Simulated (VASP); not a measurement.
A 62-atom supercell of GaP (zinc blende) holds Ga vacancy with a neighbouring P vacancy in charge state -1. It is relaxed twice, with the total moment held at 1 and at 3 μB. Calculation: PBE GGA, VASP's PBE PAW potentials (set 64) (plane waves; VASP 6.6.1). Run with PREC = Normal, LREAL = Auto, ISYM = 0, NELECT = 249.0, EDIFF = 1E-5, 400 eV cut-off, 1×1×1 Γ-centred mesh, Gaussian smearing of 0.050 eV, potentials Ga P.

The cell is charged, with a uniform compensating background. The supercell is sampled at Γ alone, which is coarse: total energies, pressure and levels can be off, energies of defects by several tenths of an eV.

Which spin state lies lower, and by how much?

The state with 1 μB lies lower, by 1.12 eV.

The cell is a supercell with a defect, built from GaP (zinc blende).
